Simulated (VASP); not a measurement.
**Ge2SeO: structure and properties in VASP**

Aim: relax Ge2SeO, then compute properties on the relaxed cell. The steps: first try, rough relaxation of the start cell, relaxing cell and atoms (PBE + D3), second relaxation, single point with fields (PBE + D3), bands along the symmetry lines (PBE + D3), total and projected DOS (PBE + D3) and bands along the symmetry lines (PBE + D3 + SOC). The cell is invented: it takes the structure of a Materials Project entry for GeSe (space group 225 there), with some of its atoms replaced by other elements, volume scaled by an estimate. It may not be a known or stable phase.

Main program and level: VASP 6.6.1; PBE with D3; plane waves and PAW (Se, Ge_d, O).

Most raw output is cut from this account.

## 1. Starting point

Before any relaxation, the start is as follows. The structure is trigonal, space group R-3m (No. 166). Conventional cell: a = 3.667 Å, b = 3.667 Å, c = 17.963 Å, α = 90.00°, β = 90.00°, γ = 120.00°. Nearest to Se lie 6 Ge at 2.59 Å. Ge has 3 Se at 2.59 Å and 3 O at 2.59 Å nearest. Nearest to O lie 6 Ge at 2.59 Å. It derives from GeSe. It takes the structure of a Materials Project entry for GeSe (space group 225 there), with some of its atoms replaced by other elements, volume scaled by an estimate. Farther neighbours and most contacts between anions are not listed.

## 2. First try

This run is made with a changed input; what comes of it follows.

Input file INCAR:

```
SYSTEM = Ge2SeO
PREC = Accurate
ENCUT = 520
EDIFF = 1E-06
NELM = 59
ISMEAR = -1
SIGMA = 5
LREAL = .FALSE.
ALGO = Normal
GGA = PE
IVDW = 11
NBANDS = 26
LORBIT = 11
LWAVE = .FALSE.
LCHARG = .FALSE.
KPAR = 2
IBRION = 2
NSW = 30
ISIF = 3
EDIFFG = -0.01
```

Input file POSCAR:

```
Ge2SeO
1.0
    1.8333380000      1.0584780000      5.9876580000
   -1.8333380000      1.0584780000      5.9876580000
    0.0000000000     -2.1169570000      5.9876580000
Se Ge O
1 2 1
Direct
    0.0000000000      0.0000000000      0.0000000000
    0.7500000000      0.7500000000      0.7500000000
    0.2500000000      0.2500000000      0.2500000000
    0.5000000000      0.5000000000      0.5000000000
```

Input file KPOINTS:

```
Automatic mesh
0
Gamma
6 6 6
0 0 0
```

Potentials, in the order of the species: Se, Ge_d and O (PBE family, release 64).

The run is started by

```console
$ mpirun -np 2 vasp_std
```

Elapsed: 4.2 min, on 2 MPI ranks of AMD EPYC 7R43, shared host; peak memory 0.66 GiB.

The run was stopped at its time limit, by a STOPCAR file.

By then 1 ionic step had been finished.

The fault in the input: smearing far too wide (ISMEAR = -1 and SIGMA = 5.0). Lower SIGMA until the entropy term is about 1 meV an atom.

## 3. Rough relaxation of the start cell

The start is only an estimate, so a cheap relaxation brings it near a minimum before any careful run.

Input file INCAR:

```
SYSTEM = Ge2SeO
PREC = Normal
ENCUT = 520
EDIFF = 1E-05
NELM = 60
ISMEAR = 0
SIGMA = 0.05
LREAL = .FALSE.
ALGO = Fast
GGA = PE
IVDW = 11
NBANDS = 26
LORBIT = 11
LWAVE = .FALSE.
LCHARG = .FALSE.
KPAR = 2
IBRION = 2
NSW = 40
ISIF = 3
EDIFFG = -0.04
```

POSCAR is that of step 2.

Input file KPOINTS:

```
Automatic mesh
0
Gamma
5 5 5
0 0 0
```

The run is started by

```console
$ mpirun -np 2 vasp_std
```

Elapsed: 3.7 min, on 2 MPI ranks; peak memory 0.42 GiB; 7.3 min of CPU time.

The k-mesh is coarse for a metal. This relaxation is a rough one on cheap settings, only to bring the start near its minimum. The run keeps the 12 symmetry operations of its start, so it cannot find a distortion of lower symmetry.

Relaxation path:

```tsv
step	energy less that of the first step (eV)	largest force (eV/Å)	pressure (GPa)	volume (Å³)
1	0.0000	2.9937	4.78	69.72
2	-0.6046	1.1782	-4.49	75.09
3	-0.6284	0.8620	-5.97	76.28
4	-0.8023	0.0613	0.42	70.19
5	-0.8023	0.0782	0.40	70.26
6	-0.8049	0.0053	0.21	70.48
7	-0.8053	0.0359	0.18	70.57
8	-0.8054	0.0818	0.03	70.73
9	-0.8055	0.0322	0.05	70.65
```

```tsv
conventional cell, symmetrised	before	after	change
a (Å)	3.667	3.712	+1.2 %
b (Å)	3.667	3.712	+1.2 %
c (Å)	17.963	17.767	-1.1 %
volume (Å³/atom)	17.43	17.66	+1.3 %
```

The atoms that moved most (Å, as changes of fractional coordinates times the final cell):

```tsv
atom	dx	dy	dz	length
Ge2	0.000	0.000	0.274	0.274
Ge3	0.000	0.000	-0.274	0.274
```

Final coordinates:

```
Se Ge O
1.0
     1.85577    1.07143    5.92237
    -1.85577    1.07143    5.92237
     0.00000   -2.14286    5.92237
Se Ge O
1 2 1
Direct
  0.00000 0.00000 0.00000
  0.76544 0.76544 0.76544
  0.23456 0.23456 0.23456
  0.50000 0.50000 0.50000
```

Numbers from this step:

```
electrons                              : 40
bands                                  : 26
irreducible k-points                   : 19
symmetry operations                    : 12
free energy (TOTEN)                    : -19.60 eV
energy at zero smearing                : -19.60 eV
Fermi energy                           : 5.567 eV
pressure                               : 0.04857 GPa
metallic, judged on the points sampled : yes
SCF cycles over all ionic steps        : 68
```

It ends with a largest force of 0.032 eV/Å and a pressure of 0.05 GPa.

## 4. Relaxing cell and atoms (PBE + D3)

Properties are meant for the cell that this level of theory prefers, so cell and atoms are relaxed first (ISIF = 3) until forces and stress are small; EDIFFG sets the threshold.

Input file INCAR:

```
SYSTEM = Ge2SeO
PREC = Accurate
ENCUT = 520
EDIFF = 1E-06
NELM = 100
ISMEAR = 0
SIGMA = 0.05
LREAL = .FALSE.
ALGO = Normal
GGA = PE
IVDW = 11
NBANDS = 26
LORBIT = 11
LWAVE = .FALSE.
LCHARG = .FALSE.
KPAR = 2
IBRION = 2
NSW = 60
ISIF = 3
EDIFFG = -0.01
```

Input file POSCAR:

```
Ge2SeO
1.0
    1.8557705637      1.0714294515      5.9223723186
   -1.8557705637      1.0714294515      5.9223723186
    0.0000000000     -2.1428599016      5.9223723161
Se Ge O
1 2 1
Direct
    0.0000000000      0.0000000000      0.0000000000
    0.7654368439      0.7654368439      0.7654368438
    0.2345631561      0.2345631561      0.2345631562
    0.5000000000      0.5000000000      0.5000000000
```

Input file KPOINTS:

```
Automatic mesh
0
Gamma
6 6 6
0 0 0
```

The run is started by

```console
$ mpirun -np 2 vasp_std
```

Wall time 26 min (2 MPI ranks); peak memory 0.83 GiB.

The steps of the relaxation:

```tsv
step	energy less that of the first step (eV)	largest force (eV/Å)	pressure (GPa)	volume (Å³)
1	0.0000	0.0440	0.16	70.65
2	-0.0005	0.0312	0.20	70.83
3	-0.0015	0.0155	0.46	71.37
4	0.0022	0.1716	-0.28	72.44
5	-0.0015	0.0268	0.39	71.48
6	-0.0018	0.0309	0.41	71.59
7	-0.0023	0.0474	0.25	71.92
8	-0.0024	0.0556	0.21	72.04
9	-0.0027	0.0497	0.20	72.12
10	-0.0035	0.0369	-0.06	72.35
11	-0.0034	0.0200	-0.80	72.82
12	-0.0038	0.0297	-0.24	72.52
13	-0.0038	0.0270	-0.34	72.58
14	-0.0042	0.0102	-0.26	72.51
15	-0.0045	0.0278	0.12	72.34
16	-0.0045	0.0191	0.04	72.38
17	-0.0046	0.0157	-0.05	72.39
18	-0.0046	0.0125	-0.07	72.41
19	-0.0046	0.0062	-0.06	72.43
```

```tsv
conventional cell, symmetrised	before	after	change
a (Å)	3.712	3.736	+0.7 %
b (Å)	3.712	3.736	+0.7 %
c (Å)	17.767	17.976	+1.2 %
volume (Å³/atom)	17.66	18.11	+2.5 %
```

The atoms that moved most (Å, as changes of fractional coordinates times the final cell):

```tsv
atom	dx	dy	dz	length
Ge2	0.000	0.000	-0.010	0.010
Ge3	0.000	0.000	0.010	0.010
```

Final coordinates:

```
Se Ge O
1.0
     1.86808    1.07854    5.99191
    -1.86808    1.07854    5.99191
     0.00000   -2.15707    5.99191
Se Ge O
1 2 1
Direct
  0.00000 0.00000 0.00000
  0.76486 0.76486 0.76486
  0.23514 0.23514 0.23514
  0.50000 0.50000 0.50000
```

This step gave:

* irreducible k-points: 32
* Fermi energy: 5.283 eV
* pressure: -0.05697 GPa
* SCF cycles over all ionic steps: 135

It ends with a largest force of 0.006 eV/Å and a pressure of -0.06 GPa.

## 5. Second relaxation

The basis stayed that of the start cell while the cell moved. A rerun from the cell reached resets it; the error of the finite cutoff stays.

INCAR is that of step 4.

Input file POSCAR:

```
Ge2SeO
1.0
    1.8680805134      1.0785366012      5.9919104936
   -1.8680805134      1.0785366012      5.9919104936
    0.0000000000     -2.1570742192      5.9919104932
Se Ge O
1 2 1
Direct
    0.0000000000      0.0000000000      0.0000000000
    0.7648635595      0.7648635595      0.7648635593
    0.2351364405      0.2351364405      0.2351364407
    0.5000000000      0.5000000000      0.5000000000
```

KPOINTS is that of step 4.

The run is started by

```console
$ mpirun -np 2 vasp_std
```

The job ended after 2.5 min (2 MPI ranks; peak memory 0.65 GiB; 4.9 min of CPU time).

Little changed from the start: no atom moved by 0.005 Å and no cell edge by 0.1 %.

This step gave:

```
pressure                        : -0.05238 GPa
SCF cycles over all ionic steps : 14
```

It ends with a largest force of 0.006 eV/Å and a pressure of -0.05 GPa. The volume moved by under 0.01 %: the run met its threshold at the first step.

## 6. Single point with fields (PBE + D3)

A single point on the relaxed cell gives a clean self-consistent state, with density, ELF and potential written out.

Edit INCAR of step 5 so:

```diff
@@ -14,7 +14,5 @@
 LWAVE = .FALSE.
-LCHARG = .FALSE.
-KPAR = 2
-IBRION = 2
-NSW = 60
-ISIF = 3
-EDIFFG = -0.01
+LCHARG = .TRUE.
+ISIF = 2
+LELF = .TRUE.
+LVHAR = .TRUE.
```

POSCAR is that of step 5.

KPOINTS is that of step 5.

The run is started by

```console
$ mpirun -np 2 vasp_std
```

Run time: 3.1 min. Hardware: 2 MPI ranks; peak memory 0.43 GiB.

This step gave:

```
SCF cycles : 14
```

Valence electrons inside each PAW sphere by angular momentum. Sphere charges, by row:

```tsv
atom	s (e)	p (e)	d (e)	tot (e)
Se1	1.47	2.314	0.036	3.821
Ge2	1.37	0.624	10.03	12.02
Ge3	1.37	0.624	10.03	12.02
O4	1.6	3.233	0	4.833
```

Valence density in the ac plane of the conventional cell at fractional y = 0.000, with atoms of Se and Ge and O within 0.2 Å of it. It is the smooth field of the valence electrons, not physical close to the nuclei.

Ten steps, logarithmic in the rise over the least value, from '0' (0 e/Å³) to '9' (15 e/Å³), each cell a mean:
```
33332100012333
22111111111122
00001111110000
00001111110000
65321111111245
99631100012489
65321111111246
00111222211100
00001222211000
00001112110000
22111111111112
76531110112357
66421111111356
11101111111011
00001112110000
00011222211000
11111122211111
87521100111367
98631100012479
43211111111123
00001111110000
00001111111000
22211111111222
23332100012332
```
Columns run along a (3.7 Å), rows up along c (18.0 Å), edges of the conventional cell, whose origin can differ from the input's. Atoms in or near the plane, at fractional coordinates: Se at (0.00, 0.00), Ge at (0.00, 0.76), Ge at (0.00, 0.24), O at (0.00, 0.50).

Electrostatic potential energy in the ac plane of the conventional cell at fractional y = 0.000, with atoms of Se and Ge and O within 0.2 Å of it. With pseudopotentials it is smooth inside the atoms' cores, unlike the true potential.

Ten even steps from '_' (-51 eV) to '@' (3 eV), each cell a mean:
```
::..--##@@@@@@@@@@@@%%++::..
%%%%@@@@@@@@@@@@@@@@@@@@@@%%
@@@@@@@@@@@@%%%%%%@@@@@@@@@@
@@@@@@@@@@@@@@@@@@@@@@@@@@@@
==++**%%@@@@@@@@@@@@@@##++==
____..++%%@@@@@@@@@@##==____
--==**%%@@@@@@@@@@@@%%##++==
@@@@@@@@@@@@%%%%@@@@@@@@@@@@
@@@@@@@@@@@@@@%%@@@@@@@@@@@@
@@@@@@@@@@@@%%%%@@@@@@@@@@@@
@@@@@@@@@@@@%%%%%%@@@@@@@@@@
..::##@@@@@@@@@@@@@@@@@@++::
--==%%@@@@@@@@@@@@@@@@@@##==
@@@@@@@@@@%%%%%%%%@@@@@@@@@@
@@@@@@@@@@@@@@@@@@@@@@@@@@@@
@@@@@@@@@@@@%%%%%%@@@@@@@@@@
%%@@@@@@@@@@@@@@@@@@@@@@@@@@
..::==##@@@@@@@@@@@@%%**--::
____::++%%@@@@@@@@@@%%==..__
****%%@@@@@@@@@@@@@@@@%%##**
@@@@@@@@@@@@@@@@@@@@@@@@@@@@
@@@@@@@@@@@@%%%%%%@@@@@@@@@@
####%%@@@@@@@@@@@@@@@@@@%%##
--..::**%%@@@@@@@@@@%%==..::
```
Columns run along a (3.7 Å; values clipped at the 3rd and 97th percentile), rows up along c (18.0 Å), edges of the conventional cell, whose origin can differ from the input's. Atoms in or near the plane, at fractional coordinates: Se at (0.00, 0.00), Ge at (0.00, 0.76), Ge at (0.00, 0.24), O at (0.00, 0.50).

ELF in the ac plane of the conventional cell at fractional y = 0.000, with atoms of Se and Ge and O within 0.2 Å of it. It is the smooth field of the valence electrons, not physical close to the nuclei.

Values, 24 rows by 14 columns, each cell a mean:
```
0.70 0.76 0.83 0.80 0.66 0.38 0.18 0.13 0.23 0.50 0.72 0.82 0.81 0.74
0.60 0.58 0.51 0.42 0.34 0.30 0.30 0.30 0.30 0.31 0.36 0.45 0.54 0.59
0.09 0.09 0.10 0.14 0.21 0.27 0.30 0.31 0.29 0.26 0.19 0.12 0.09 0.09
0.21 0.18 0.14 0.12 0.15 0.21 0.26 0.28 0.25 0.19 0.14 0.12 0.16 0.19
0.46 0.46 0.43 0.33 0.22 0.19 0.22 0.24 0.21 0.18 0.25 0.37 0.45 0.46
0.43 0.32 0.43 0.47 0.35 0.19 0.10 0.09 0.12 0.25 0.40 0.49 0.36 0.34
0.40 0.41 0.43 0.39 0.35 0.33 0.35 0.36 0.34 0.34 0.37 0.41 0.43 0.40
0.17 0.17 0.21 0.32 0.50 0.66 0.73 0.75 0.71 0.61 0.44 0.27 0.19 0.17
0.03 0.05 0.12 0.27 0.45 0.60 0.67 0.69 0.66 0.55 0.39 0.21 0.08 0.04
0.04 0.04 0.07 0.13 0.25 0.36 0.43 0.44 0.41 0.32 0.20 0.10 0.05 0.04
0.49 0.43 0.30 0.20 0.21 0.31 0.38 0.40 0.36 0.27 0.19 0.22 0.35 0.46
0.65 0.75 0.76 0.55 0.26 0.17 0.19 0.20 0.18 0.18 0.35 0.65 0.78 0.72
0.72 0.76 0.71 0.47 0.24 0.19 0.23 0.26 0.22 0.19 0.31 0.57 0.75 0.75
0.34 0.28 0.19 0.15 0.21 0.33 0.39 0.41 0.38 0.29 0.18 0.15 0.23 0.31
0.03 0.04 0.07 0.15 0.27 0.39 0.46 0.48 0.45 0.35 0.22 0.11 0.05 0.03
0.04 0.06 0.14 0.30 0.50 0.66 0.72 0.74 0.71 0.61 0.43 0.23 0.10 0.05
0.24 0.24 0.25 0.32 0.46 0.61 0.68 0.70 0.66 0.56 0.41 0.29 0.24 0.24
0.39 0.40 0.45 0.43 0.35 0.27 0.25 0.25 0.25 0.30 0.38 0.45 0.43 0.39
0.43 0.34 0.44 0.46 0.33 0.17 0.10 0.09 0.12 0.23 0.38 0.48 0.38 0.36
0.47 0.45 0.38 0.27 0.19 0.20 0.26 0.28 0.24 0.19 0.21 0.31 0.41 0.46
0.13 0.11 0.10 0.11 0.15 0.21 0.25 0.27 0.24 0.19 0.14 0.10 0.10 0.12
0.16 0.15 0.15 0.17 0.24 0.30 0.32 0.33 0.31 0.28 0.21 0.16 0.15 0.16
0.70 0.69 0.63 0.53 0.40 0.30 0.26 0.26 0.27 0.33 0.44 0.57 0.66 0.69
0.62 0.72 0.83 0.83 0.71 0.41 0.17 0.11 0.23 0.54 0.77 0.84 0.80 0.68
```
Columns run along a (3.7 Å), rows up along c (18.0 Å), edges of the conventional cell, whose origin can differ from the input's. Atoms in or near the plane, at fractional coordinates: Se at (0.00, 0.00), Ge at (0.00, 0.76), Ge at (0.00, 0.24), O at (0.00, 0.50).

In this run the pressure is -0.05 GPa, small enough to go on; single stress components reach 0.06 GPa.

## 7. Bands along the symmetry lines (PBE + D3)

Levels along the symmetry lines show where the bands peak and cross; KPOINTS_OPT computes them in the converged potential.

Input file INCAR:

```
SYSTEM = Ge2SeO
PREC = Accurate
ENCUT = 520
EDIFF = 1E-06
NELM = 100
ISMEAR = 0
SIGMA = 0.05
LREAL = .FALSE.
ALGO = Normal
GGA = PE
IVDW = 11
NBANDS = 34
LORBIT = 11
LWAVE = .FALSE.
LCHARG = .FALSE.
KPAR = 2
```

POSCAR is that of step 6.

KPOINTS is that of step 6.

Input file KPOINTS_OPT:

```
Line mode
16
Line-mode
Reciprocal
  0.00000000   0.00000000   0.00000000 GAMMA
  0.50000000   0.00000000   0.00000000 L

  0.50000000   0.00000000   0.00000000 L
  0.50000000   0.18826639  -0.18826639 B1

  0.81173361   0.50000000   0.18826639 B
  0.50000000   0.50000000   0.50000000 Z

  0.50000000   0.50000000   0.50000000 Z
  0.00000000   0.00000000   0.00000000 GAMMA

  0.00000000   0.00000000   0.00000000 GAMMA
  0.34413319   0.00000000  -0.34413319 X

  0.65586681   0.34413319   0.00000000 Q
  0.50000000   0.50000000   0.00000000 F

  0.50000000   0.50000000   0.00000000 F
  0.65586681   0.65586681   0.18826639 P1

  0.65586681   0.65586681   0.18826639 P1
  0.50000000   0.50000000   0.50000000 Z

  0.50000000   0.00000000   0.00000000 L
  0.81173361   0.34413319   0.34413319 P
```

The run is started by

```console
$ mpirun -np 2 vasp_std
```

Wall time 12 min (2 MPI ranks); peak memory 0.75 GiB; 23 min of CPU time.

Spin-orbit coupling is off here; it would split degenerate levels.

Numbers from this step:

```yaml
scf_cycles: 13
bands: 34
pressure: -0.07574 GPa
```

The electronic bands at the labelled points (eV, zero at the Fermi level; # counts the bands kept in this run):

```tsv
point	#5	#6	#7	#8	#9	#10	#11	#12
Γ	-2.54	-1.44	-1.44	0.23	0.39	1.71	1.71	5.12
0.47 of the way	-2.92	-2.15	-2.00	-1.43	1.47	2.50	2.70	4.27
L	-4.12	-2.77	-2.73	-2.51	2.04	2.72	2.87	3.02
0.47 of the way	-4.31	-4.22	-1.56	-1.29	0.99	2.01	2.70	4.40
B1	-3.78	-3.51	-2.19	-1.78	1.67	1.88	2.81	3.64
jump to B	-3.78	-3.51	-2.19	-1.78	1.67	1.88	2.81	3.64
0.53 of the way	-3.13	-2.63	-1.78	-1.56	0.80	1.97	3.16	3.52
Z	-2.25	-1.53	-1.53	-1.36	2.89	3.02	3.02	3.06
0.47 of the way	-2.43	-1.49	-1.49	-0.84	1.67	2.15	2.15	4.30
Γ	-2.54	-1.44	-1.44	0.23	0.39	1.71	1.71	5.12
0.47 of the way	-3.39	-2.23	-1.63	-1.16	1.16	2.60	2.88	4.04
X	-4.17	-3.30	-2.43	-1.31	1.41	1.93	2.50	4.42
jump to Q	-4.17	-3.30	-2.43	-1.31	1.41	1.93	2.50	4.42
0.53 of the way	-3.87	-3.18	-2.77	-0.80	0.61	2.11	2.53	4.26
F	-4.03	-2.45	-2.18	-0.39	0.02	2.06	2.06	3.87
0.47 of the way	-4.01	-2.61	-2.21	-0.33	-0.03	2.09	2.10	3.84
P1	-3.94	-3.05	-2.30	-0.67	0.36	2.16	2.21	3.87
0.47 of the way	-3.42	-2.57	-1.90	-0.75	0.43	2.01	2.29	4.68
Z	-2.25	-1.53	-1.53	-1.36	2.89	3.02	3.02	3.06
jump to L	-4.12	-2.77	-2.73	-2.51	2.04	2.72	2.87	3.02
0.47 of the way	-4.03	-3.28	-2.63	-1.75	1.65	2.13	2.65	3.78
P	-3.94	-3.05	-2.30	-0.67	0.36	2.16	2.21	3.87
```

Of the projections kept (Se, Ge, O), the largest for each band there, as a share of the weight inside these atoms' spheres; weight between the spheres isn't counted:

```tsv
point	#5	#6	#7	#8	#9	#10	#11	#12
Γ	O 0.72	Se 0.89	Se 0.89	Ge 0.71	Ge 0.49	Ge 0.95	Ge 0.95	Ge 0.82
L	O 0.81	Se 0.79	Ge 0.63	O 0.60	O 0.62	Ge 0.49	Ge 0.63	Ge 0.48
B1	O 0.74	Se 0.64	O 0.43	Ge 0.37	Ge 0.60	O 0.49	Ge 0.71	Ge 0.50
B	O 0.74	Se 0.64	O 0.43	Ge 0.37	Ge 0.60	O 0.49	Ge 0.71	Ge 0.50
Z	Ge 0.51	Se 0.86	Se 0.86	O 0.68	Ge 0.60	Ge 0.86	Ge 0.86	Ge 0.70
Γ	O 0.72	Se 0.89	Se 0.89	Ge 0.71	Ge 0.49	Ge 0.95	Ge 0.95	Ge 0.82
```

There is no gap at this level.

(Continued in part 2 of 2.)

[Lines on the potential files, build, host, timing and source positions are cut from VASP's logs without a mark.]

[Logs are printed without paths, hosts, clocks, repeated set-up lines and the standing remarks that a program may print on its own settings, such as how far it seeks lower states.]

[Hosts, paths, dates, database ids (printed as entryN), source tags and the programs' standing remarks are cut or masked in the printed files.]

[A measured line is paired with the nearest computed mode of its activity, which favours agreement.]

[In band tables of VASP the shares of atoms and orbitals are scaled to a sum of 1 inside the atoms' spheres.]
